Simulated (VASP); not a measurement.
**LuSb in VASP 6.6.1, single-point calculation**

INCAR

```
ISMEAR = -1
NSW = 0
LWAVE = .FALSE.
NELM = 86
NBANDS = 14
IBRION = -1
SIGMA = 0.02
PREC = Accurate
LCHARG = .FALSE.
ISYM = 3
ISIF = 2
ENCUT = 520
EDIFF = 1E-7
LASPH = .TRUE.
LREAL = .FALSE.
GGA = PE
```

KPOINTS

```
KPOINTS created by Atomic Simulation Environment
0
Gamma
6 6 6
0 0 0
```

POSCAR

```
Lu Sb
 1.0000000000000000
     0.0000000000000000    3.2067618763999999    3.4020389097999999
     3.2067618763999999    0.0000000000000000    3.4020389097999999
     3.2067618763999999    3.2067618763999999    0.0000000000000000
 Lu  Sb
   1   1
Cartesian
  0.0000000000000000  0.0000000000000000  0.0000000000000000
  1.6033809381999999  1.6033809381999999  1.7010194549000004
```

The recommended PBE PAW datasets give the neutral cell 14 valence electrons.

Command

```
mpirun -np 1 vasp_std
```

OSZICAR

```
N       E                     dE             d eps       ncg     rms          rms(c)
DAV:   1     0.427999445567E+02    0.42800E+02   -0.61460E+03  1260   0.942E+02
DAV:   2    -0.793665072666E+01   -0.50737E+02   -0.47665E+02  1440   0.345E+02
DAV:   3    -0.982382491858E+01   -0.18872E+01   -0.18804E+01  1242   0.451E+01
DAV:   4    -0.984273121739E+01   -0.18906E-01   -0.18895E-01  1212   0.365E+00
DAV:   5    -0.984364604108E+01   -0.91482E-03   -0.91479E-03  1260   0.770E-01
```

Standard output (part)

```
POSCAR found type information on POSCAR LuSb
 POSCAR found :  2 types and       2 ions
 LDA part: xc-table for (Slater+PW92), standard interpolation
 POSCAR, INCAR and KPOINTS ok, starting setup
 WAVECAR not read
 entering main loop
|                     _     ____    _    _    _____     _                     |
|                    | |   | |_) | | |  | | | |  __    | |                    |
|                    |_|   |  _ <  | |  | | | | |_ |   |_|                    |
|                     _    | |_) | | |__| | | |__| |    _                     |
|     internal error in CHECK_FULL_KPOINTS: KPOINTS_FULL not properly         |
|     initialised                                                             |
|     If you are not a developer, you should not encounter this problem.      |
|     Please submit a bug report.                                             |
```

VASP stopped with an error.

The run took about 12 s on one core of a shared host (Intel Xeon Platinum 8488C) and held 0.18 GiB at most.
